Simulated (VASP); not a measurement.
These are PBE GGA, VASP's PBE PAW potentials (set 64) (plane waves; VASP) values and carry that method's errors.

The input files of a VASP run:

KPOINTS:
```
Automatic mesh
0
Gamma
6 6 4
0 0 0
```

INCAR:
```
# general
SYSTEM  = ZrSe2
PREC    = Accurate
ENCUT   = 400
LREAL   = F
LASPH   = T   # aspherical one-centre terms

# electronic loop
EDIFF   = 1E-6
NELM    = 100
ALGO    = Normal   # blocked Davidson
LMAXMIX = 4   # l cut-off of mixed one-centre charges

# smearing
ISMEAR  = 0   # Gaussian
SIGMA   = 0.05   # width (eV)

# functional
GGA     = PE   # PBE

# output
LWAVE   = T
LCHARG  = F
```

POSCAR:
```
ZrSe2
1
    3.8059827333     0.0000000000     0.0000000000
   -1.9029913666     3.2960780145     0.0000000000
    0.0000000000     0.0000000000     6.7098301131
Zr Se
1 2
Direct
  0.0000000000   0.0000000000   0.0000000000
  0.6666670000   0.3333330000   0.7645954553
  0.3333330000   0.6666670000   0.2354045447
```

POTCAR, in this order: Zr_sv Se (PBE.64 set). Program: vasp_std.

Output of the run:

**OSZICAR**
```
       N       E                     dE             d eps       ncg     rms          rms(c)
DAV:   1     0.148273766638E+03    0.14827E+03   -0.10164E+04   784   0.110E+03
DAV:   2    -0.131988062870E+02   -0.16147E+03   -0.16039E+03  1024   0.273E+02
DAV:   3    -0.211264332399E+02   -0.79276E+01   -0.79187E+01  1328   0.578E+01
DAV:   4    -0.212868414920E+02   -0.16041E+00   -0.16037E+00  1056   0.698E+00
DAV:   5    -0.212898165417E+02   -0.29750E-02   -0.29750E-02  1192   0.758E-01    0.131E+01
DAV:   6    -0.196408453138E+02    0.16490E+01   -0.78820E+00   944   0.146E+01    0.533E+00
DAV:   7    -0.195840490883E+02    0.56796E-01   -0.47847E-01  1008   0.415E+00    0.249E+00
DAV:   8    -0.195817432197E+02    0.23059E-02   -0.98156E-02  1008   0.194E+00    0.499E-01
DAV:   9    -0.195834106755E+02   -0.16675E-02   -0.95818E-03  1120   0.726E-01    0.235E-01
DAV:  10    -0.195836914585E+02   -0.28078E-03   -0.12724E-03  1032   0.274E-01    0.716E-02
DAV:  11    -0.195837070321E+02   -0.15574E-04   -0.82901E-05  1048   0.607E-02    0.256E-02
DAV:  12    -0.195837272091E+02   -0.20177E-04   -0.50604E-05   912   0.431E-02    0.944E-03
DAV:  13    -0.195837305104E+02   -0.33013E-05   -0.26086E-06  1016   0.951E-03    0.340E-03
DAV:  14    -0.195837309716E+02   -0.46122E-06   -0.14531E-06   832   0.785E-03
   1 F= -.19583731E+02 E0= -.19583731E+02  d E =-.744914E-10
```

File OUTCAR:
```
------------------------ aborting loop because EDIFF is reached ----------------------------------------
  FORCE on cell =-STRESS in cart. coord.  units (eV):
  Direction    XX          YY          ZZ          XY          YZ          ZX
  --------------------------------------------------------------------------------------
  Total        0.0016508      0.0016508      0.0266743      0.0000000      0.0000000      0.0000000
  in kB        0.0314210      0.0314210      0.5077238      0.0000000      0.0000000      0.0000000
  external PRESSURE =       0.1901886 kB  Pullay stress =       0.0000000 kB
  volume of cell :       84.17
      direct lattice vectors                 reciprocal lattice vectors
     3.805982733  0.000000000  0.000000000     0.262744229  0.151695439  0.000000000
    -1.902991367  3.296078014  0.000000000     0.000000000  0.303390877  0.000000000
     0.000000000  0.000000000  6.709830113     0.000000000  0.000000000  0.149035070
  FREE ENERGIE OF THE ION-ELECTRON SYSTEM (eV)
  ---------------------------------------------------
  free  energy   TOTEN  =       -19.5837309716 eV

  energy  without entropy=      -19.5837309715  energy(sigma->0) =      -19.58373097
```
(Selected blocks of OUTCAR.)

File OUTCAR:
```
 val. band max:        3.3987018506   @ k =   0.0000   0.0000   0.0000

 cond. band min:       3.8037118123   @ k =   0.5000  -0.0000   0.5000


 Fermi energy:         3.5983991779

 k-point     1 :       0.0000    0.0000    0.0000
  band No.  band energies     occupation
      1     -46.1027      2.00000
      2     -24.1368      2.00000
      3     -24.0295      2.00000
      4     -24.0294      2.00000
      5      -9.5684      2.00000
      6      -8.5607      2.00000
      7      -0.9367      2.00000
      8       0.8752      2.00000
      9       0.8752      2.00000
     10       3.0233      2.00000
     11       3.3987      2.00000
     12       3.3987      2.00000
     13       4.4984      0.00000
     14       4.4984      0.00000
     15       4.9377      0.00000
     16       7.7659      0.00000

 k-point     2 :       0.1667   -0.0000    0.0000
  band No.  band energies     occupation
      1     -46.0999      2.00000
      2     -24.1267      2.00000
      3     -24.0731      2.00000
      4     -24.0389      2.00000
      5      -9.3401      2.00000
      6      -8.5636      2.00000
      7      -0.5891      2.00000
      8       0.4723      2.00000
      9       0.9921      2.00000
     10       1.7867      2.00000
     11       2.7287      2.00000
     12       3.0952      2.00000
     13       4.4630      0.00000
     14       5.2170      0.00000
     15       5.3657      0.00000
     16       7.1977      0.00000

 k-point     3 :       0.3333   -0.0000    0.0000
  band No.  band energies     occupation
      1     -46.0942      2.00000
      2     -24.1599      2.00000
      3     -24.1056      2.00000
      4     -24.0577      2.00000
      5      -8.8636      2.00000
      6      -8.5385      2.00000
      7      -0.3671      2.00000
      8       0.3020      2.00000
      9       0.4474      2.00000
     10       1.0655      2.00000
     11       2.2373      2.00000
     12       2.2724      2.00000
     13       4.1089      0.00000
...
```

Without a dispersion term in the relaxation, distances and binding between the weakly bound layers, chains or molecules are unreliable, and so is what depends on them.

The structure comes from a computed database's ZrSe2 entry (P-3m1); how it stands against other phases isn't given here. It was relaxed first.
